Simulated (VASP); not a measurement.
These are PBE GGA, VASP's PBE PAW potentials (set 64) (plane waves; VASP) values and carry that method's errors.

VASP ran on this input.

### INCAR
```
! general
SYSTEM =HfS2
PREC   =Accurate
ENCUT  =480
LREAL  =.FALSE.
LASPH  =.TRUE.

! electronic loop
EDIFF  =1E-6
NELM   =100
ALGO   =Normal
LMAXMIX=6

! smearing
ISMEAR =0
SIGMA  =0.05

! functional
GGA    =PE

! ions
IBRION =2
NSW    =60
ISIF   =3
EDIFFG =-0.02

! output
LWAVE  =.FALSE.
LCHARG =.FALSE.
```

File KPOINTS:
```
Automatic mesh
0
Gamma
6 6 3
0 0 0
```

POSCAR:
```
HfS2
1
    3.6477352468     0.0000000000     0.0000000000
   -1.8238676233     3.1590311713    -0.0000000000
    0.0000000000     0.0000000000     6.6236038014
Hf S
1 2
Direct
  0.0000000000   0.0000000000   0.0000000000
  0.3333330000   0.6666670000   0.2175839573
  0.6666670000   0.3333330000   0.7824160427
```

POTCAR, in this order: Hf_pv S (PBE.64 set). Program: vasp_std.

Without a dispersion term in the relaxation, distances and binding between the weakly bound layers, chains or molecules are unreliable, and so is what depends on them.

Problem. What does the run give for the energy per atom (σ→0)?

Solution. 
The energy per atom (σ→0) is -7.640 eV/atom.

### OSZICAR
```
...
DAV:   9    -0.229210850045E+02    0.22309E-02   -0.30496E-02   769   0.115E+00    0.916E-01
DAV:  10    -0.229211090160E+02   -0.24011E-04   -0.30714E-03   678   0.317E-01    0.305E-01
DAV:  11    -0.229212206154E+02   -0.11160E-03   -0.60441E-04   710   0.149E-01    0.321E-01
DAV:  12    -0.229211957324E+02    0.24883E-04   -0.10808E-04   692   0.583E-02    0.940E-02
DAV:  13    -0.229211987563E+02   -0.30239E-05   -0.11267E-05   650   0.239E-02    0.190E-02
DAV:  14    -0.229211998121E+02   -0.10557E-05   -0.16310E-06   629   0.972E-03    0.743E-03
DAV:  15    -0.229211998389E+02   -0.26867E-07   -0.19498E-07   430   0.360E-03
   1 F= -.22921200E+02 E0= -.22921200E+02  d E =-.229212E+02
```

The compound is HfS2 in the 1T layered structure. It was relaxed first, which changed the volume by +14 %. The start is the result of an earlier pass.
